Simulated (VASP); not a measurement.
# TeH2 (H2Te molecule) in VASP: further runs

The runs below take TeH2 (H2Te molecule) through single point, relaxation of the atoms, with HSE06.

All numbers are computed with VASP 6.6.1; they aren't measurements. Logs are shortened: lines on timing, memory, paths and dates and some standing lists are left out, and cuts for length are marked.

### 1 The cell of the first run

The cell holds a molecule in a box, 3 atoms: a = 11.000 Å, b = 11.500 Å, c = 12.000 Å, α = 90.00°, β = 90.00°, γ = 90.00°.

### 2 Single point, HSE06

POSCAR reads:

```
TeH2
1.0
   11.0000000000      0.0000000000      0.0000000000
    0.0000000000     11.5000000000      0.0000000000
    0.0000000000      0.0000000000     12.0000000000
Te H
1 2
Direct
    0.5000000000      0.5000000000      0.5648115408
    0.5000000000      0.6021698245      0.4675937296
    0.5000000000      0.3978301755      0.4675937296
```

INCAR.step1 reads:

```
ALGO = Normal
EDIFF = 1E-5
ENCUT = 520
GGA = PE
ISIF = 2
ISMEAR = 0
LASPH = T
LREAL = F
LUSENCCL = F
LWAVE = T
NBANDS = 11
NELM = 60
PREC = Accurate
SIGMA = 0.01
```

INCAR.step2 reads:

```
ALGO = Normal
EDIFF = 1E-6
ENCUT = 520
GGA = PE
HFSCREEN = 0.2079
ISIF = 2
ISMEAR = 0
ISTART = 1
LASPH = T
LCHARG = T
LELF = T
LHFCALC = T
LREAL = F
LUSENCCL = F
LVHAR = T
LWAVE = F
NBANDS = 11
NELM = 60
PREC = Accurate
PRECFOCK = Normal
SIGMA = 0.01
```

KPOINTS reads:

```
k-points
0
Gamma
  1 1 1
```

Potentials or basis: VASP PAW PBE potentials, release 64 (Te, H).

Run with:

```
> cat potpaw_PBE.64/Te/POTCAR potpaw_PBE.64/H/POTCAR > POTCAR
> cp INCAR.step1 INCAR
> mpirun -np 1 vasp_gam > vasp.out
> cp INCAR.step2 INCAR
> mpirun -np 1 vasp_gam > vasp.out
```

OUTCAR:

```text
EDIFF = 1E-6
   ENCUT = 520
   GGA = PE
   HFSCREEN = 0.2079
   ISIF = 2
   ISMEAR = 0
   ISTART = 1
   LASPH = T
   LHFCALC = T
   LREAL = F
   NELM = 60
   PREC = Accurate
   PRECFOCK = Normal

 ion  position               nearest neighbor table
   1  0.500  0.500  0.565-   2 1.66   3 1.66
   2  0.500  0.602  0.468-   1 1.66
   3  0.500  0.398  0.468-   1 1.66

  LATTYP: Found a simple orthorhombic cell.
 ALAT       =    11.0000000000
 B/A-ratio  =     1.0454545455
 C/A-ratio  =     1.0909090909

  Lattice vectors:

 A1 = (  11.0000000000,   0.0000000000,   0.0000000000)
 A2 = (   0.0000000000,  11.5000000000,   0.0000000000)
 A3 = (   0.0000000000,   0.0000000000,  12.0000000000)

Analysis of symmetry for initial positions (statically):
=====================================================================
 Subroutine PRICEL returns:
 Original cell was already a primitive cell.

 Routine SETGRP: Setting up the symmetry group for a
 simple orthorhombic supercell.

 Subroutine GETGRP returns: Found  4 space group operations
 (whereof  4 operations were pure point group operations)
 out of a pool of  8 trial point group operations.

The static configuration has the point symmetry C_2v.

Analysis of symmetry for dynamics (positions and initial velocities):
=====================================================================
 Subroutine PRICEL returns:
 Original cell was already a primitive cell.

 Routine SETGRP: Setting up the symmetry group for a
 simple orthorhombic supercell.

 Subroutine GETGRP returns: Found  4 space group operations
 (whereof  4 operations were pure point group operations)
 out of a pool of  8 trial point group operations.

The dynamic configuration has the point symmetry C_2v.

 Subroutine INISYM returns: Found  4 space group operations
 (whereof  4 operations are pure point group operations),
 and found     1 'primitive' translations

----------------------------------------------------------------------------------------

                                     Primitive cell

  volume of cell :    1518.0000

[... 69 lines left out ...]
   NSW    =      0    number of steps for IOM
   IBRION =     -1    ionic relax: 0-MD 1-quasi-New 2-CG
   NFREE  =      0    steps in history (QN), initial steepest desc. (CG)
   ISIF   =      2    stress and relaxation
   ISYM   =      3    0-nonsym 1-usesym 2-fastsym
   POTIM  = 0.5000    time-step for ionic-motion
   TEBEG  =    0.0;   TEEND  =   0.0 temperature during run
   PSTRESS=    0.0 pullay stress
   NELECT =       8.0000    total number of electrons
   NUPDOWN=      -1.0000    fix difference up-down
   EMIN   =  10.00;   EMAX   =-10.00  energy-range for DOS
   EFERMI =   0.00;   METHOD = LEGACY
   ISMEAR =     0;   SIGMA  =   0.01  broadening in eV -4-tet -1-fermi 0-gaus
   EFERMI_NEDOS =   21; number of points for ismear=-14 and -15
   IALGO  =     38    algorithm
   IMIX   =      1    mixing-type and parameters
     AMIX     =   0.40;   BMIX     =  1.00
     AMIX_MAG =   1.60;   BMIX_MAG =  1.00
  volume/ion in A,a.u.               =     506.00      3414.66
  Fermi-wavevector in a.u.,A,eV,Ry     =   0.284892  0.538369  1.104299  0.081164
  Thomas-Fermi vector in A             =   1.138136
   LORBIT       =      0    0 simple, 1 ext, 2 COOP (PROOUT), +10 PAW based schemes
   GGA     = PE    functional components
   LHFCALC =     T    Hartree Fock is set to
   PRECFOCK=normal    Normal, Fast or Accurate (Low or Medium for compatibility)
   ENCUT4O =  -1.0   cutoff for four orbital integrals eV
   NKREDX  =     1    reduce k-point grid by
   NKREDY  =     1    reduce k-point grid by
   NKREDZ  =     1    reduce k-point grid by
   AEXX    =    0.2500 exact exchange contribution
   HFSCREEN=    0.2079 screening length (either q_TF or 0.3 A-1)
   HFSCREENC=   0.2079 screening length for correlation (either q_TF or 0.3 A-1)
   ENCUTFOCK=  -1.0 apply spherical cutoff to Coloumb kernel
   IVDW    =     0    specifies the selected vdW correction
   LEPSILON=     F    determine dielectric tensor
   LRPA    =     F    only Hartree local field effects (RPA)
 non-spin polarized calculation
 Gauss-broadening in eV      SIGMA  =   0.01
  energy-cutoff  :      520.00
  volume of cell :     1518.00
 maximum number of plane-waves:     20458
 NGX is ok and might be reduce to    84
  NGX = 64; NGY = 70; NGZ = 70

 number of electron       7.9999998 magnetization

 Free energy of the ion-electron system (eV)
  ---------------------------------------------------
  ext. energy  EPLUGINS =         0.00000000
  ---------------------------------------------------
  free energy    TOTEN  =       -11.09905099 eV

  energy without entropy =      -11.09905099  energy(sigma->0) =      -11.09905099

 E-fermi :  -5.9234     XC(G=0):  -0.6609

 val. band max:       -5.9699310871   @ k =   0.0000   0.0000   0.0000
 cond. band min:      -0.8988942746   @ k =   0.0000   0.0000   0.0000
 fundamental gap:      5.0710368125
 Fermi energy:        -5.9233862786

 k-point     1 :       0.0000    0.0000    0.0000
  band No.  band energies     occupation
      1     -17.3208      2.00000
      2     -10.2474      2.00000
      3      -8.8250      2.00000
      4      -5.9699      2.00000
      5      -0.8989      0.00000
      6      -0.7046      0.00000
      7       0.3791      0.00000
      8       0.7953      0.00000
      9       0.8493      0.00000
     10       0.8666      0.00000
     11       0.8980      0.00000

------------------------ aborting loop because EDIFF is reached ----------------------------------------

  FORCE on cell =-STRESS in cart. coord.  units (eV):
  Direction    XX          YY          ZZ          XY          YZ          ZX
  --------------------------------------------------------------------------------------
  -------------------------------------------------------------------------------------
  Total       -0.0308931     -0.0141428      0.0133616      0.0000000      0.0000000      0.0000000
  in kB       -0.0326062     -0.0149271      0.0141026      0.0000000      0.0000000      0.0000000
  external PRESSURE =      -0.0111436 kB  Pullay stress =       0.0000000 kB

 VOLUME and BASIS-vectors are now :
 -----------------------------------------------------------------------------
  energy-cutoff  :      520.00
  volume of cell :     1518.00
      direct lattice vectors                 reciprocal lattice vectors
    11.000000000  0.000000000  0.000000000     0.090909091  0.000000000  0.000000000
     0.000000000 11.500000000  0.000000000     0.000000000  0.086956522  0.000000000
     0.000000000  0.000000000 12.000000000     0.000000000  0.000000000  0.083333333

 POSITION                                       TOTAL-FORCE (eV/Angst)
 -----------------------------------------------------------------------------------
      5.50000      5.75000      6.77774         0.000000      0.000000      0.035900
      5.50000      6.92495      5.61112         0.000000      0.007384     -0.017950
      5.50000      4.57505      5.61112         0.000000     -0.007384     -0.017950
 -----------------------------------------------------------------------------------
    total drift:                               -0.000000      0.000000      0.000367

  FREE ENERGIE OF THE ION-ELECTRON SYSTEM (eV)
  ---------------------------------------------------
  free  energy   TOTEN  =       -11.0990509925 eV

  energy  without entropy=      -11.0990509925  energy(sigma->0) =      -11.09905099
```

Wall time 1.9 min (1 × NVIDIA H100 80GB with 1 thread of AMD EPYC 7R13 (Zen 3), shared host); peak memory 1.7 GiB.

What came out:

| Item | Value |
| --- | --- |
| Free energy | -11.0991 eV |
| Largest force | 0.036 eV/Å |
| Gap between the frontier levels | 5.07 eV |

Forces on the atoms (eV/Å):
```
Te   0.000  0.000  0.036
H    0.000  0.007 -0.018
H    0.000 -0.007 -0.018
```

Caveat: the PAW data sets were made with another functional, which shifts forces and pressure a little; spin-orbit coupling is left out, which moves the levels of the heavy elements.

### 3 Relaxation of the atoms, HSE06

POSCAR reads:

```
TeH2
1.0
   11.0000000000      0.0000000000      0.0000000000
    0.0000000000     11.5000000000      0.0000000000
    0.0000000000      0.0000000000     12.0000000000
Te H
1 2
Direct
    0.5000000000      0.5000000000      0.5628130000
    0.5000000000      0.6042040000      0.4685930000
    0.5000000000      0.3957960000      0.4685930000
```

INCAR.step1 reads:

```
SYSTEM = TeH2
ALGO     = Normal         ! electronic algorithm
EDIFF    = 1E-5           ! SCF threshold, eV
ENCUT    = 520            ! plane-wave cutoff, eV
GGA      = PE             ! functional
ISMEAR   = 0              ! smearing method
LASPH    = .TRUE.         ! aspherical terms in the spheres
LCHARG   = .FALSE.        ! write CHGCAR
LREAL    = .FALSE.        ! projectors in reciprocal space
LUSENCCL = .FALSE.      
LWAVE    = .TRUE.         ! write WAVECAR
NBANDS   = 11             ! bands
NELM     = 60             ! most SCF steps
PREC     = Accurate       ! precision mode
SIGMA    = 0.01           ! smearing width, eV
```

INCAR.step2 reads:

```
SYSTEM = TeH2
ALGO     = Normal         ! electronic algorithm
EDIFF    = 1E-6           ! SCF threshold, eV
EDIFFG   = -0.01          ! ionic threshold
ENCUT    = 520            ! plane-wave cutoff, eV
GGA      = PE             ! functional
HFSCREEN = 0.2079         ! screening, 1/A
IBRION   = 2              ! ionic algorithm
ISIF     = 2              ! what is computed and relaxed
ISMEAR   = 0              ! smearing method
ISTART   = 1            
LASPH    = .TRUE.         ! aspherical terms in the spheres
LCHARG   = .FALSE.        ! write CHGCAR
LHFCALC  = .TRUE.         ! exact exchange
LREAL    = .FALSE.        ! projectors in reciprocal space
LUSENCCL = .FALSE.      
LWAVE    = .FALSE.        ! write WAVECAR
NELM     = 60             ! most SCF steps
NSW      = 80             ! ionic steps
PREC     = Accurate       ! precision mode
PRECFOCK = Normal       
SIGMA    = 0.01           ! smearing width, eV
```

KPOINTS reads:

```
k-points
0
G
  1 1 1
  0 0 0
```

Potentials or basis: VASP PAW PBE potentials, release 64 (Te, H).

Run with:

```
> cat potpaw_PBE.64/Te/POTCAR potpaw_PBE.64/H/POTCAR > POTCAR
> cp INCAR.step1 INCAR
> mpirun -np 1 vasp_gam > vasp.out
> cp INCAR.step2 INCAR
> mpirun -np 1 vasp_gam > vasp.out
```

Run time: 2.7 min. Hardware: 1 × NVIDIA H100 80GB with 1 thread of AMD EPYC 7R13 (Zen 3), shared host; peak memory 1.7 GiB.

The run converged. Its results:

```
Free energy                     : -11.0991 eV
Energy gained by relaxing       : 2.4 meV/atom
Ionic steps                     : 6
Largest force after relaxing    : 0.008 eV/Å
Gap between the frontier levels : 5.06 eV
```

Forces in eV/Å, atoms in the order of the input:
```
Te   0.000  0.000 -0.008
H    0.000 -0.003  0.004
H    0.000  0.003  0.004
```

The path:
```csv
step,energy change (eV),largest force (eV/Å),pressure (GPa)
1,0.0000,0.3990,0.01
2,-0.0029,0.2144,-0.03
3,-0.0038,0.1266,-0.01
4,-0.0051,0.0995,-0.01
5,-0.0071,0.0184,0.00
6,-0.0071,0.0080,0.00
```

Final structure:
```xyz
3
Lattice="11.0000 0.0000 0.0000 0.0000 11.5000 0.0000 0.0000 0.0000 12.0000" Properties=species:S:1:pos:R:3 pbc="T T T"
Te    5.5000    5.7500    6.7798
H     5.5000    6.9237    5.6101
H     5.5000    4.5763    5.6101
```

Levels at points of the mesh, in eV from the valence-band top:
```
           k point  band 1  band 2  band 3  band 4  band 5  band 6  band 7  band 8
(0.00, 0.00, 0.00)  -11.35   -4.26   -2.86    0.00    5.06    5.27    6.35    6.77
```

Caveat: the PAW data sets were made with another functional, which shifts forces and pressure a little; spin-orbit coupling is left out, which moves the levels of the heavy elements.
